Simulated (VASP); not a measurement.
# LuTeSe2 (P1) in VASP: single point with r2SCAN

Aim: the single point of LuTeSe2 with r2SCAN.

Program: VASP 6.6.1. These are calculated values, not measurements. Logs are shortened: lines on timing, memory, paths and dates and some standing lists are left out, and cuts for length are marked.

## (1) The structure

The typed cell holds 4 atoms: a = 4.061 Å, b = 4.098 Å, c = 8.119 Å, α = 105.11°, β = 89.25°, γ = 120.29°.

The cell was built by a generator and needn't be a form met in nature.

## (2) Single point, r2SCAN

The input, POSCAR:

```
LuTeSe2
1.0
    4.0610392700     -0.0208932100      0.0213794500
   -2.0486139700      3.5487199400     -0.0177136600
    0.0528168100     -2.3743051100      7.7643107200
Se Lu Te
2 1 1
Direct
    0.2028550000      0.4479890000      0.6905510000
    0.7609180000      0.5458000000      0.3005300000
    0.5038530000      0.0427680000      0.4921760000
    0.9946600000      0.0037270000      0.0083510000
```

The input, INCAR.step1:

```
PREC = Accurate
ENCUT = 520
ISMEAR = -1
SIGMA = 0.1
LREAL = F
LASPH = T
NELM = 100
NBANDS = 30
GGA = PE
ALGO = Normal
EDIFF = 1E-4
LWAVE = T
LCHARG = F
```

The input, INCAR.step2:

```
PREC = Accurate
ENCUT = 520
EDIFF = 1E-6
ISMEAR = -1
SIGMA = 0.1
LREAL = F
LASPH = T
NELM = 100
ALGO = Normal
ISIF = 2
LWAVE = F
LCHARG = F
METAGGA = R2SCAN
LMIXTAU = T
NBANDS = 30
ISTART = 1
```

The input, KPOINTS:

```
Automatic mesh
0
Gamma
  5 5 3
  0.5 0.5 0.5
```

Potentials or basis: VASP PAW PBE potentials, release 64 (Se, Lu, Te).

Command:

```console
cat potpaw_PBE.64/Se/POTCAR potpaw_PBE.64/Lu/POTCAR potpaw_PBE.64/Te/POTCAR > POTCAR
cp INCAR.step1 INCAR
mpirun -np 1 vasp_std > vasp.out
cp INCAR.step2 INCAR
mpirun -np 1 vasp_std > vasp.out
```

OUTCAR:

```text
PREC = Accurate
   ENCUT = 520
   EDIFF = 1E-6
   ISMEAR = -1
   LREAL = F
   LASPH = T
   NELM = 100
   ISIF = 2
   METAGGA = R2SCAN
   ISTART = 1

 ion  position               nearest neighbor table
   1  0.203  0.448  0.691-   3 2.72   3 2.73   3 3.00
   2  0.761  0.546  0.301-   3 2.69   3 2.82   3 2.85
   3  0.504  0.043  0.492-   2 2.69   1 2.72   1 2.73   2 2.82   2 2.85   1 3.00
   4  0.995  0.004  0.008-

  LATTYP: Found a triclinic cell.
 ALAT       =     4.0614566922
 B/A-ratio  =     0.9999243124
 C/A-ratio  =     2.2320080811
 COS(alpha) =     0.0036663975
 COS(beta)  =     0.4522406702
 COS(gamma) =     0.4910161011

  Lattice vectors:

 A1 = (  -2.0124253000,  -3.5278267300,  -0.0036657900)
 A2 = (  -4.0610392700,   0.0208932100,  -0.0213794500)
 A3 = (  -0.0166281400,  -4.7022415600,  -7.7502628500)

Analysis of symmetry for initial positions (statically):
=====================================================================
 Subroutine PRICEL returns:
 Original cell was already a primitive cell.

 Routine SETGRP: Setting up the symmetry group for a
 triclinic supercell.

 Subroutine GETGRP returns: Found  1 space group operations
 (whereof  1 operations were pure point group operations)
 out of a pool of  2 trial point group operations.

The static configuration has the point symmetry C_1 .

Analysis of symmetry for dynamics (positions and initial velocities):
=====================================================================
 Subroutine PRICEL returns:
 Original cell was already a primitive cell.

 Routine SETGRP: Setting up the symmetry group for a
 triclinic supercell.

 Subroutine GETGRP returns: Found  1 space group operations
 (whereof  1 operations were pure point group operations)
 out of a pool of  2 trial point group operations.

The dynamic configuration has the point symmetry C_1 .

 Subroutine INISYM returns: Found  1 space group operations
 (whereof  1 operations are pure point group operations),
 and found     1 'primitive' translations

----------------------------------------------------------------------------------------

                                     Primitive cell

  volume of cell :     111.4922

  direct lattice vectors                    reciprocal lattice vectors
     4.061039270 -0.020893210  0.021379450     0.246755503  0.142657011  0.041945569
    -2.048613970  3.548719940 -0.017713660     0.000999712  0.282800500  0.086472824
     0.052816810 -2.374305110  7.764310720    -0.000677174  0.000252373  0.128876215

  length of vectors
     4.061149290  4.097626897  8.119398705     0.288095005  0.295727360  0.128878241

  position of ions in fractional coordinates (direct lattice)
     0.202855000  0.447989000  0.690551000
     0.760918000  0.545800000  0.300530000
     0.503853000  0.042768000  0.492176000
     0.994660000  0.003727000  0.008351000

  ion indices of the primitive-cell ions
   primitive index   ion index
                 1           1
                 2           2
                 3           3
                 4           4

----------------------------------------------------------------------------------------

 KPOINTS: Automatic mesh

Automatic generation of k-mesh.
 Grid dimensions read from file:
 generate k-points for:    5    5    3

 Generating k-lattice:

  Cartesian coordinates                     Fractional coordinates (reciprocal lattice)
     0.049351101  0.028531402  0.008389114     0.200000000 -0.000000000  0.000000000
     0.000199942  0.056560100  0.017294565    -0.000000000  0.200000000  0.000000000
    -0.000225725  0.000084124  0.042958738     0.000000000  0.000000000  0.333333333

  Length of vectors
     0.057619001  0.059145472  0.042959414

  Shift w.r.t. Gamma in fractional coordinates (k-lattice)
     0.500000000  0.500000000  0.500000000

 Subroutine IBZKPT returns following result:
 ===========================================

 Found     38 irreducible k-points:

 Following reciprocal coordinates:
            Coordinates               Weight
  0.100000  0.100000  0.166667      2.000000
  0.300000  0.100000  0.166667      2.000000
  0.500000  0.100000  0.166667      2.000000
 -0.300000  0.100000  0.166667      2.000000
 -0.100000  0.100000  0.166667      2.000000
  0.100000  0.300000  0.166667      2.000000
[... 16 lines left out ...]
  0.500000 -0.100000  0.166667      2.000000
 -0.300000 -0.100000  0.166667      2.000000
 [... further k-points ...]
   k-points           NKPTS =     38   k-points in BZ     NKDIM =     38   number of bands    NBANDS=     30
   number of dos      NEDOS =    301   number of ions     NIONS =      4
   total plane-waves  NPLWV =  54000
   dimension x,y,z NGX =    30 NGY =   30 NGZ =   60
   dimension x,y,z NGXF=    60 NGYF=   60 NGZF=  120
   ions per type =               2   1   1
   NGX,Y,Z   is equivalent  to a cutoff of  12.28, 12.17, 12.29 a.u.
   NGXF,Y,Z  is equivalent  to a cutoff of  24.56, 24.34, 24.57 a.u.
 SYSTEM =  unknown system
   PREC   = accura    normal or accurate (medium, high low for compatibility)
   ISTART =      1    job   : 0-new  1-cont  2-samecut
   ICHARG =      0    charge: 1-file 2-atom 10-const
   ISPIN  =      1    spin polarized calculation?
   LNONCOLLINEAR =      F non collinear calculations
   LSORBIT =      F    spin-orbit coupling
   LASPH  =      T    aspherical Exc in radial PAW
   ENCUT  =  520.0 eV  38.22 Ry    6.18 a.u.   7.55  7.62 15.10*2*pi/ulx,y,z
   NELM   =    100;   NELMIN=  2; NELMDL=  0     # of ELM steps
   EDIFF  = 0.1E-05   stopping-criterion for ELM
   LREAL  =      F    real-space projection
   EDIFFG = 0.1E-04   stopping-criterion for IOM
   NSW    =      0    number of steps for IOM
   IBRION =     -1    ionic relax: 0-MD 1-quasi-New 2-CG
   NFREE  =      0    steps in history (QN), initial steepest desc. (CG)
   ISIF   =      2    stress and relaxation
   ISYM   =      2    0-nonsym 1-usesym 2-fastsym
   POTIM  = 0.5000    time-step for ionic-motion
   TEBEG  =    0.0;   TEEND  =   0.0 temperature during run
   PSTRESS=    0.0 pullay stress
   NELECT =      43.0000    total number of electrons
   NUPDOWN=      -1.0000    fix difference up-down
   EMIN   =  10.00;   EMAX   =-10.00  energy-range for DOS
   EFERMI =   0.00;   METHOD = LEGACY
   ISMEAR =    -1;   SIGMA  =   0.10  broadening in eV -4-tet -1-fermi 0-gaus
   EFERMI_NEDOS =   21; number of points for ismear=-14 and -15
   IALGO  =     38    algorithm
   IMIX   =      4    mixing-type and parameters
     AMIX     =   0.40;   BMIX     =  1.00
     AMIX_MAG =   1.60;   BMIX_MAG =  1.00
  volume/ion in A,a.u.               =      27.87       188.10
  Fermi-wavevector in a.u.,A,eV,Ry     =   1.191652  2.251896 19.320749  1.420035
  Thomas-Fermi vector in A             =   2.327709
   LORBIT       =      0    0 simple, 1 ext, 2 COOP (PROOUT), +10 PAW based schemes
   METAGGA = R2SCAN    functional components
   LHFCALC =     F    Hartree Fock is set to
   AEXX    =    0.0000 exact exchange contribution
   IVDW    =     0    specifies the selected vdW correction
   LEPSILON=     F    determine dielectric tensor
   LRPA    =     F    only Hartree local field effects (RPA)
 non-spin polarized calculation
  energy-cutoff  :      520.00
  volume of cell :      111.49
 maximum number of plane-waves:      3022
   NGX = 15   NGY = 15   NGZ = 31

 number of electron      43.0000004 magnetization

 Free energy of the ion-electron system (eV)
  ---------------------------------------------------
  ext. energy  EPLUGINS =         0.00000000
  ---------------------------------------------------
  free energy    TOTEN  =       -95.11070554 eV

  energy without entropy =      -94.94036926  energy(sigma->0) =      -95.02553740

 E-fermi :   3.5028     XC(G=0): -10.1314

 val. band max:        3.4855263887   @ k =  -0.3000   0.1000   0.1667
 cond. band min:       3.5275701467   @ k =  -0.3000  -0.3000   0.1667
 fundamental gap:      0.0420437580
 Fermi energy:         3.5028353438

 k-point     1 :       0.1000    0.1000    0.1667
  band No.  band energies     occupation
      1     -54.3711      2.00000
      2     -24.4615      2.00000
      3     -24.3829      2.00000
      4     -24.3439      2.00000
      5     -10.2568      2.00000
      6      -9.5339      2.00000
[... 22 lines left out ...]
     29       9.8873      0.00000
     30      10.1752      0.00000

 k-point     2 :       0.3000    0.1000    0.1667
  band No.  band energies     occupation
      1     -54.3699      2.00000
      2     -24.4531      2.00000
      3     -24.4186      2.00000
      4     -24.3741      2.00000
      5      -9.7906      2.00000
      6      -9.3441      2.00000
[... 22 lines left out ...]
     29      10.0549      0.00000
     30      10.4895      0.00000

 k-point     3 :       0.5000    0.1000    0.1667
  band No.  band energies     occupation
      1     -54.3695      2.00000
      2     -24.4542      2.00000
      3     -24.4249      2.00000
      4     -24.3848      2.00000
      5      -9.6456      2.00000
      6      -9.2711      2.00000
[... 22 lines left out ...]
     29      10.0861      0.00000
     30      10.5578      0.00000

 k-point     4 :      -0.3000    0.1000    0.1667
  band No.  band energies     occupation
      1     -54.3705      2.00000
      2     -24.4554      2.00000
      3     -24.3887      2.00000
      4     -24.3739      2.00000
      5     -10.0571      2.00000
      6      -9.4011      2.00000
[... 22 lines left out ...]
     29       9.9742      0.00000
     30      10.4166      0.00000

 k-point     5 :      -0.1000    0.1000    0.1667
  band No.  band energies     occupation
      1     -54.3715      2.00000
      2     -24.4652      2.00000
      3     -24.3664      2.00000
      4     -24.3392      2.00000
      5     -10.4268      2.00000
      6      -9.5134      2.00000
[... 22 lines left out ...]
     29       9.4661      0.00000
     30      10.0561      0.00000
[... 526 lines left out ...]
     29       9.5502      0.00000
     30       9.8277      0.00000

 k-point    22 :       0.3000   -0.1000    0.1667
  band No.  band energies     occupation
      1     -54.3705      2.00000
      2     -24.4554      2.00000
      3     -24.3887      2.00000
      4     -24.3739      2.00000
      5     -10.0525      2.00000
      6      -9.4059      2.00000
[... 22 lines left out ...]
     29       9.9582      0.00000
     30      10.2528      0.00000

 k-point    23 :       0.5000   -0.1000    0.1667
  band No.  band energies     occupation
      1     -54.3695      2.00000
      2     -24.4542      2.00000
      3     -24.4249      2.00000
      4     -24.3848      2.00000
      5      -9.6549      2.00000
      6      -9.2578      2.00000
[... 22 lines left out ...]
     29      10.3372      0.00000
     30      10.8508      0.00000

 k-point    24 :      -0.3000   -0.1000    0.1667
  band No.  band energies     occupation
      1     -54.3699      2.00000
      2     -24.4531      2.00000
      3     -24.4186      2.00000
      4     -24.3741      2.00000
      5      -9.8068      2.00000
      6      -9.3275      2.00000
[... 22 lines left out ...]
     29       9.8773      0.00000
     30      10.3777      0.00000

 [... further k-points ...]

------------------------ aborting loop because EDIFF is reached ----------------------------------------

  FORCE on cell =-STRESS in cart. coord.  units (eV):
  Direction    XX          YY          ZZ          XY          YZ          ZX
  --------------------------------------------------------------------------------------
  -------------------------------------------------------------------------------------
  Total       -0.7429497     -1.1499083      3.2347782      0.0605876      0.5295080      0.4518602
  in kB      -10.6764196    -16.5245416     46.4847736      0.8706631      7.6091960      6.4933716
  external PRESSURE =       6.4279375 kB  Pullay stress =       0.0000000 kB

 VOLUME and BASIS-vectors are now :
 -----------------------------------------------------------------------------
  energy-cutoff  :      520.00
  volume of cell :      111.49
      direct lattice vectors                 reciprocal lattice vectors
     4.061039270 -0.020893210  0.021379450     0.246755503  0.142657011  0.041945569
    -2.048613970  3.548719940 -0.017713660     0.000999712  0.282800500  0.086472824
     0.052816810 -2.374305110  7.764310720    -0.000677174  0.000252373  0.128876215

 POSITION                                       TOTAL-FORCE (eV/Angst)
 -----------------------------------------------------------------------------------
     -0.05748     -0.05403      5.35805        -0.036271      0.435419     -0.046805
      1.98786      1.20744      2.34001        -0.006318      0.351122      0.072855
      1.98455     -1.02733      3.83142         0.015253     -0.876659      0.356314
      4.03216     -0.02738      0.08604         0.027336      0.090118     -0.382364
 -----------------------------------------------------------------------------------
    total drift:                               -0.009406     -0.012598      0.003319

  FREE ENERGIE OF THE ION-ELECTRON SYSTEM (eV)
  ---------------------------------------------------
  free  energy   TOTEN  =       -95.1107055397 eV

  energy  without entropy=      -94.9403692628  energy(sigma->0) =      -95.02553740
```

Wall time 3.7 min (1 thread of Intel Xeon 6975P-C (Granite Rapids), shared host); peak memory 0.33 GiB.

What came out:

```
Free energy            : -95.1107 eV
Pressure               : 0.6 GPa
Largest force          : 0.946 eV/Å
Band gap on the k mesh : none (metal or under the smearing width)
```

Forces in eV/Å, atoms in the order of the input:
```
Se  -0.036  0.435 -0.047
Se  -0.006  0.351  0.073
Lu   0.015 -0.877  0.356
Te   0.027  0.090 -0.382
```

Caveat: the k mesh is coarse (spacing up to 0.37 Å⁻¹), so the values aren't converged; the PAW data sets were made with another functional, which shifts forces and pressure a little. The run has no spin-orbit coupling, so splittings on Lu, Te are missing.
